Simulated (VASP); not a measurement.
VASP runs on InN (space group P6_3mc) share one base input (LDA (Ceperley-Alder, Perdew-Zunger), plane waves, VASP's LDA PAW potentials (set 64)) and change the settings named in each case.

**INCAR**
```
! general
SYSTEM   =  InN
PREC     =  Accurate
ENCUT    =  400
LREAL    =  F
LASPH    =  T

! electronic loop
EDIFF    =  1E-6
NELM     =  100
ALGO     =  Normal
LMAXMIX  =  4

! smearing
ISMEAR   =  -1
SIGMA    =  0.1

! ions
ISIF     =  2

! output
LWAVE    =  F
LCHARG   =  F
```

**KPOINTS**
```
K-points
0
G
  14 14 8
0 0 0
```

### POSCAR
```
InN
1
    3.5002010000     0.0000000000     0.0000000000
   -1.7501010000     3.0312630000     0.0000000000
    0.0000000000     0.0000000000     5.6511580000
In N
2 2
Direct
  0.6666670000   0.3333330000   0.5004800000
  0.3333330000   0.6666670000   0.0004800000
  0.6666670000   0.3333330000   0.8795200000
  0.3333330000   0.6666670000   0.3795200000
```

POTCAR, in this order: In_d N (LDA.64 set). Program: vasp_std.

| change | E(σ→0) (eV/atom) | pressure (GPa) | largest force (eV/Å) | −TS (eV) |
|---|---|---|---|---|
| base run | -6.1850 | -1.36 | 0.005 | -0.0012 |
| EDIFF = 1E-09, ENCUT = 560, KPOINTS 19×19×11 Γ-centred mesh | -6.1839 | … | 0.005 | -0.0012 |
| ENCUT = 320, ISMEAR = 0, SIGMA = 0.2, KPOINTS 2×2×2 Γ-centred mesh | -5.8483 | -7.94 | 0.301 | -0.0378 |
| ENCUT = 320, KPOINTS 6×6×6 Γ-centred mesh | -6.1768 | -10.47 | 0.006 | -0.0039 |
| ENCUT = 280, GGA = PS, KPOINTS 4×4×4 Γ-centred mesh, POTCAR In_d N (PBE.64 set) | -5.7553 | -13.68 | 0.008 | -0.0092 |
| ENCUT = 200, KPOINTS 4×4×4 Γ-centred mesh | -6.0062 | -73.07 | 0.021 | -0.0090 |

Question: Fill in the missing entries.

Answer: 
- EDIFF = 1E-09, ENCUT = 560, KPOINTS 19×19×11 Γ-centred mesh, pressure (GPa): 1.01

Energies of different potentials or functionals have different zeros.  Unless said otherwise, spin-orbit coupling is left out, though it shifts the bands of the heavy elements here. At 400 eV the pressure can carry a Pulay error.

Left out are runs that ran out of time, are held back, or changed the cell or the kind of run, fixed moments of cells without a moment, rows past the twelfth, gaps on odd meshes, pressures of charged cells and columns that move by less than the noise.

The structure comes from a computed database's InN entry; how it stands against other phases isn't given here. The cell was not relaxed at this level, its lattice was scaled by up to 2.5 %.
